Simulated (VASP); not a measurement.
Calculation: PBE GGA, VASP's PBE PAW potentials (set 64) (plane waves; VASP).

A VASP calculation is set up with these files.

POSCAR:
```
TlBr
8.0914580
  0.4999999693   0.0000000000   0.0000000000
  0.0000000000   0.4999999693   0.0000000000
  0.0000000000   0.0000000000   0.4999999693
Tl Br
1 1
Cartesian
  0.0000000000   0.0000000000   0.0000000000
  0.2499999846   0.2499999846   0.2499999846
```

### KPOINTS
```
Automatic mesh
0
Gamma
8 8 8
0 0 0
```

INCAR:
```
SYSTEM = TlBr
PREC = Accurate
ENCUT = 400
EDIFF = 1E-7
NELM = 100
ALGO = Normal
LREAL = .FALSE.
LASPH = .TRUE.
ISMEAR = 0
SIGMA = 0.01
GGA = PE
LMAXMIX = 4
LWAVE = .FALSE.
LCHARG = .FALSE.
LOPTICS = .TRUE.
NBANDS = 42
NEDOS = 1001
CSHIFT = 0.1
```

POTCAR, in this order: Tl_d Br (PBE.64 set). Program: vasp_std.

### Question
What will the output report for the number of irreducible k-points (NKPTS), largest plane-wave count, number of space-group operations, FFT grid (NGX, NGY, NGZ)?

### Answer

The number of irreducible k-points (NKPTS) is 35, the largest plane-wave count comes out as 1228 and the number of space-group operations comes out as 48. The FFT grid (NGX, NGY, NGZ) is 28 × 28 × 28.

The compound is TlBr in the CsCl type structure. It was relaxed first.
